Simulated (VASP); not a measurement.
Data:

```
ZrSe2
1.0
    1.90549    -3.30041     0.00000
    1.90549     3.30041     0.00000
    0.00000     0.00000     6.37768
Zr Se
1 2
Direct
  0.00000   0.00000   0.00000
  0.33333   0.66667   0.24474
  0.66667   0.33333   0.75526
```

Calculation: r2SCAN meta-GGA with spin-orbit coupling, VASP's PBE PAW potentials (set 64) (plane waves; VASP). Run with 400 eV cut-off, 6×6×3 Γ-centred mesh, Gaussian smearing of 0.050 eV, potentials Zr_sv Se.

**Question.** Estimate the energy per atom (σ→0), band gap (over mesh and band path) with the smallest direct gap where there is one.

**Answer.** 
The band gap (over mesh and band path) comes out as 0.60 eV and the smallest direct gap (over mesh and band path) is 1.26 eV. The energy per atom (σ→0) is -18.735 eV/atom.

Only differences to runs with the same potentials and settings are physical.

The compound is ZrSe2 in the 1T layered structure. It was relaxed first, which changed the volume by +6 %.
